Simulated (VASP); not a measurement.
## From an unnamed-code input to VASP: SrZrO3 (strained cubic perovskite)

Unnamed-code input

```yaml
crystal:
  lattice:
    - [4.1891442708, 0.0, 0.0]
    - [0.0, 4.1891442708, 0.0]
    - [0.0, 0.0, 4.128798604]
  atoms:
    - { symbol: Sr, position: [0.0, 0.0, 0.0] }
    - { symbol: Zr, position: [0.5, 0.5, 0.5] }
    - { symbol: O, position: [0.5, 0.5, 0.0] }
    - { symbol: O, position: [0.5, 0.0, 0.5] }
    - { symbol: O, position: [0.0, 0.5, 0.5] }
kpoints:
  mp_grid: { grid: [6, 6, 6] }
  band_path:
    path:
      - [0.0, 0.0, 0.0]
      - [0.0, 0.5, 0.0]
      - [0.5, 0.5, 0.0]
      - [0.5, 0.5, 0.5]
      - [0.489583, -0.5, -0.5]
    npoints: 1
hamiltonian:
  xc: pbe
scf:
  occupations: { method: fermi_dirac, width: 0.02 }
  n_extra_bands: 5
output:
  forces: true
  stress: true
  eigenvalues: true
```

Q: Write VASP inputs for this cell and level of theory.

A: 

INCAR

```
ENCUT = 520
LCHARG = .FALSE.
NBANDS = 28
NSW = 0
PREC = Accurate
LWAVE = .FALSE.
IBRION = -1
SIGMA = 0.02
GGA = PE
LASPH = .TRUE.
EDIFF = 1E-7
ISIF = 2
LREAL = .FALSE.
ISMEAR = -1
NELM = 120
```

KPOINTS

```
KPOINTS created by Atomic Simulation Environment
0
Gamma
6 6 6
0 0 0
```

KPOINTS_OPT

```
special points
5
Reciprocal
0.0000000000 0.0000000000 0.0000000000 1
0.0000000000 0.5000000000 0.0000000000 1
0.5000000000 0.5000000000 0.0000000000 1
0.5000000000 0.5000000000 0.5000000000 1
0.4895830000 -0.5000000000 -0.5000000000 1
```

POSCAR

```
Sr Zr O
 1.0000000000000000
     4.1891442708000000    0.0000000000000000    0.0000000000000000
     0.0000000000000000    4.1891442708000000    0.0000000000000000
     0.0000000000000000    0.0000000000000000    4.1287986040000000
 Sr  Zr  O
   1   1   3
Cartesian
  0.0000000000000000  0.0000000000000000  0.0000000000000000
  2.0945721354000004  2.0945721354000004  2.0643993020000004
  2.0945721354000004  2.0945721354000004  0.0000000000000000
  2.0945721354000004  0.0000000000000000  2.0643993020000004
  0.0000000000000000  2.0945721354000004  2.0643993020000004
```

VASP ran with the recommended PBE PAW datasets (40 valence electrons in the cell). Other inputs would serve too.

```csv
,unnamed code,VASP
gap between bands v and c,3.28 eV,3.27 eV
least direct gap,3.57 eV,3.56 eV
pressure,0.4 GPa,0.7 GPa
```

Datasets and cutoffs are each program's own. VASP's cell holds 40 valence electrons and the unnamed code's 40. The unnamed code's stress includes a Pulay correction; VASP's doesn't.

The PBE single point behind this (5 atoms in its input) took 68 s of wall time on one MPI rank of Intel Xeon Platinum 8488C. Command: `mpirun -np 1 vasp_std`. The host was shared with other jobs, which can slow a run.
